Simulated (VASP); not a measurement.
OSZICAR of a VASP run on ZrO2 (fluorite):

OSZICAR:
```
       N       E                     dE             d eps       ncg     rms          rms(c)
DAV:   1     0.210633193996E+03    0.21063E+03   -0.16518E+04   928   0.182E+03
DAV:   2    -0.507173031303E+02   -0.26135E+03   -0.25655E+03  1208   0.436E+02
DAV:   3    -0.616705879902E+02   -0.10953E+02   -0.10944E+02  1480   0.876E+01
DAV:   4    -0.618913959752E+02   -0.22081E+00   -0.22076E+00  1240   0.982E+00
DAV:   5    -0.618956896990E+02   -0.42937E-02   -0.42937E-02  1256   0.104E+00    0.256E+01
DAV:   6    -0.451847513942E+02    0.16711E+02   -0.20141E+01  1216   0.429E+01    0.823E+00
DAV:   7    -0.463743420083E+02   -0.11896E+01   -0.23134E+00   984   0.135E+01    0.423E+00
DAV:   8    -0.462650387940E+02    0.10930E+00   -0.20920E+00  1016   0.154E+01    0.230E+00
DAV:   9    -0.456943242959E+02    0.57071E+00   -0.81160E-01   968   0.107E+01    0.122E+00
DAV:  10    -0.457884219135E+02   -0.94098E-01   -0.59008E-02  1040   0.306E+00    0.867E-01
DAV:  11    -0.457979861741E+02   -0.95643E-02   -0.78285E-03   928   0.123E+00    0.801E-01
DAV:  12    -0.458558850831E+02   -0.57899E-01   -0.28558E-02   944   0.158E+00    0.496E-01
DAV:  13    -0.458627466972E+02   -0.68616E-02   -0.21926E-02  1088   0.127E+00    0.974E-02
DAV:  14    -0.458627617945E+02   -0.15097E-04   -0.56843E-04   992   0.313E-01    0.673E-02
DAV:  15    -0.458628049342E+02   -0.43140E-04   -0.23220E-04  1048   0.230E-01    0.547E-02
DAV:  16    -0.458633229332E+02   -0.51800E-03   -0.68817E-04   976   0.252E-01    0.185E-02
DAV:  17    -0.458633280483E+02   -0.51152E-05   -0.36383E-05  1360   0.601E-02    0.256E-02
DAV:  18    -0.458633317749E+02   -0.37266E-05   -0.62022E-05  1064   0.620E-02    0.377E-03
DAV:  19    -0.458633326211E+02   -0.84612E-06   -0.15941E-06   840   0.162E-02
   1 F= -.45863333E+02 E0= -.45863333E+02  d E =-.458633E+02
```

Problem. Which electronic solver shows in the log?

Solution. It is blocked Davidson (ALGO = Normal, or the opening steps of other solvers). The INCAR had ALGO = Normal.

Problem. Can the final energy be trusted as converged?

Solution. The calculation finished and met its thresholds. It stopped with EDIFF = 1E-6, NELM = 100, NSW = 40 and EDIFFG = -0.02 after 1 ionic step (r2SCAN meta-GGA, plane waves, VASP's PBE PAW potentials (set 64)).

The compound is ZrO2 in the fluorite structure, the high-temperature cubic form, which is unstable at 0 K; the monoclinic form is the stable one. It was relaxed first.
